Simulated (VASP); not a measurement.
Output of a VASP run:

### OSZICAR
```
       N       E                     dE             d eps       ncg     rms          rms(c)
DAV:   1     0.957043326015E+02    0.95704E+02   -0.99349E+03  1184   0.119E+03
DAV:   2    -0.286452793583E+01   -0.98569E+02   -0.95771E+02  1372   0.247E+02
DAV:   3    -0.674313397325E+01   -0.38786E+01   -0.38710E+01  1258   0.451E+01
DAV:   4    -0.677039259866E+01   -0.27259E-01   -0.27257E-01  1348   0.456E+00
DAV:   5    -0.677074841631E+01   -0.35582E-03   -0.35582E-03  1300   0.504E-01    0.357E+00
DAV:   6    -0.649078898247E+01    0.27996E+00   -0.57827E-01  1294   0.481E+00    0.220E+00
DAV:   7    -0.647072151318E+01    0.20067E-01   -0.10106E-01  1162   0.182E+00    0.124E+00
DAV:   8    -0.646865158189E+01    0.20699E-02   -0.14538E-02  1264   0.988E-01    0.189E-01
DAV:   9    -0.646845100590E+01    0.20058E-03   -0.11739E-03  1274   0.222E-01    0.771E-02
DAV:  10    -0.646853594447E+01   -0.84939E-04   -0.20054E-04  1144   0.913E-02    0.235E-02
DAV:  11    -0.646853288443E+01    0.30600E-05   -0.96685E-06  1332   0.244E-02    0.113E-02
DAV:  12    -0.646853281614E+01    0.68286E-07   -0.21619E-06  1180   0.116E-02    0.266E-03
DAV:  13    -0.646853284526E+01   -0.29119E-07   -0.32426E-07  1096   0.346E-03
   1 F= -.64685328E+01 E0= -.64685328E+01  d E =-.198254E-11
```

### OUTCAR
```
------------------------ aborting loop because EDIFF is reached ----------------------------------------
  FORCE on cell =-STRESS in cart. coord.  units (eV):
  Direction    XX          YY          ZZ          XY          YZ          ZX
  --------------------------------------------------------------------------------------
  Total        0.0012963      0.0002436      0.0002436      0.0000000      0.0000000      0.0000000
  in kB        0.0388319      0.0072970      0.0072970      0.0000000      0.0000000      0.0000000
  external PRESSURE =       0.0178087 kB  Pullay stress =       0.0000000 kB
  volume of cell :       53.48
      direct lattice vectors                 reciprocal lattice vectors
     3.767664476  0.000000000  0.000000000     0.265416416  0.000000000  0.000000000
     0.000000000  3.767664476  0.000000000     0.000000000  0.265416416  0.000000000
     0.000000000  0.000000000  3.767664476     0.000000000  0.000000000  0.265416416
 POSITION                                       TOTAL-FORCE (eV/Angst)
 -----------------------------------------------------------------------------------
      0.00000      0.00000      0.00000        -0.014940     -0.000000      0.000000
      1.83383      1.88383      1.88383         0.014940      0.000000     -0.000000
 -----------------------------------------------------------------------------------
    total drift:                               -0.000097     -0.000000     -0.000001
  FREE ENERGIE OF THE ION-ELECTRON SYSTEM (eV)
  ---------------------------------------------------
  free  energy   TOTEN  =        -6.4685328453 eV

  energy  without entropy=       -6.4685328453  energy(sigma->0) =       -6.46853285
```
(Selected blocks of OUTCAR.)

POSCAR:
```
TlCl
1
    3.7676644755     0.0000000000     0.0000000000
    0.0000000000     3.7676644755     0.0000000000
    0.0000000000     0.0000000000     3.7676644755
Tl Cl
1 1
Direct
  0.0000000000   0.0000000000   0.0000000000
  0.4867291792   0.5000000000   0.5000000000
```

Q: Write an INCAR and KPOINTS that could have produced this output.

A: This is not unique; one that fits is the input of the run itself, PBEsol GGA, plane waves, VASP's PBE PAW potentials (set 64).

### INCAR
```
ALGO = Normal
EDIFF = 1E-7
ENCUT = 480
GGA = PS
ISIF = 2
ISMEAR = 0
LASPH = .TRUE.
LCHARG = .FALSE.
LMAXMIX = 4
LREAL = .FALSE.
LWAVE = .FALSE.
NELM = 100
PREC = Accurate
SIGMA = 0.05
SYSTEM = TlCl
```

File KPOINTS:
```
Automatic mesh
0
Gamma
6 6 6
0 0 0
```

POTCAR, in this order: Tl_d Cl (PBE.64 set). Program: vasp_std.

The compound is TlCl in the CsCl type structure. This cell was strained or had an atom moved on purpose.
